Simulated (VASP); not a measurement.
Consider the following.

```yaml
crystal:
  lattice:
    - [0.00000, 2.65582, 2.65582]
    - [2.65582, 0.00000, 2.65582]
    - [2.65582, 2.65582, 0.00000]
  atoms:
    - { symbol: Co, position: [0.00000, 0.00000, 0.00000] }
    - { symbol: Si, position: [0.25000, 0.25000, 0.25000] }
    - { symbol: Si, position: [0.75000, 0.75000, 0.75000] }
```

Computed with r2SCAN meta-GGA, VASP's PBE PAW potentials (set 64) (plane waves; VASP). Run with 480 eV cut-off, 14×14×14 Γ-centred mesh, first-order Methfessel-Paxton smearing of 0.10 eV, potentials Co Si.

Stress in GPa, positive for a compressed cell; the cube axes lie along x, y and z, and the ions stay on their sites.

```csv
strain,σxx,σyy,σzz
none,0.27,0.27,0.27
εzz = +0.5 %,-0.54,-0.54,-1.05
εzz = -0.5 %,1.10,1.10,1.64
εzz = +1.0 %,-1.34,-1.34,-2.33
εzz = -1.0 %,1.96,1.96,3.07
εzz = +1.5 %,-2.10,-2.10,-3.56
```

Q: Fit C11 and C12 to these rows, and predict the stress for εzz = +2.0 %.

A: Least squares on Δσ_i = −C11 ε_i − C12 (ε_j + ε_k) over all components shown gives C11 = 263 GPa and C12 = 162 GPa, and so σxx, σyy, σzz = -2.96, -2.96, -4.99 GPa. The run gave -2.85, -2.85, -4.76 GPa; the difference holds the non-linear terms and numerical noise.

Left out are shears, moved atoms, failed runs and, from the fit, strains over 2.5 %.

The compound is CoSi2 in the fluorite structure. The run is not spin-polarised, so no magnetic state was tried. The electron count is odd and the run is not spin-polarised, which forces a metal.
